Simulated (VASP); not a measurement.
```xyz
2
Lattice="3.2527 0.0000 0.0000 0.0000 3.2527 0.0000 0.0000 0.0000 3.2527" Properties=species:S:1:pos:R:3 pbc="T T T"
Zr     1.6263     1.6263     1.6263
Cu     0.0000     0.0000     0.0000
```

The base run (VASP): PBE GGA, plane waves, VASP's PBE PAW potentials (set 64). Numerical set-up: 400 eV cut-off, 10×10×10 Γ-centred mesh, first-order Methfessel-Paxton smearing of 0.10 eV, potentials Zr_sv Cu.

The base run took about 30 core-seconds. Costs are core time on shared hosts, one run each; read them as rough ratios.

Pressures at a finite cut-off, here 400 eV, hold a Pulay part; the rows that change only ENCUT test it.

| setting | cost over the base run | electronic steps | bands | pressure (GPa) |
|---|---|---|---|---|
| ENCUT = 520 | within a factor of 2 | 15 | 15 | 2.25 |
| base run | reference | 15 | 15 | 1.91 |
| ENCUT = 520, POTCAR Zr_sv Cu_pv (PBE.64 set) | within a factor of 2 | 14 | 18 | 1.32 |
| ENCUT = 800 | ___ | 15 | 15 | ___ |

Some entries are withheld; supply them.

- ENCUT = 800, cost over the base run: about 2 times
- ENCUT = 800, pressure (GPa): 2.31

Left out are runs that failed, have no time on record or changed the cell.

The structure comes from a computed database's ZrCu entry (Pm-3m); how it stands against other phases isn't given here. The cell was not relaxed at this level.
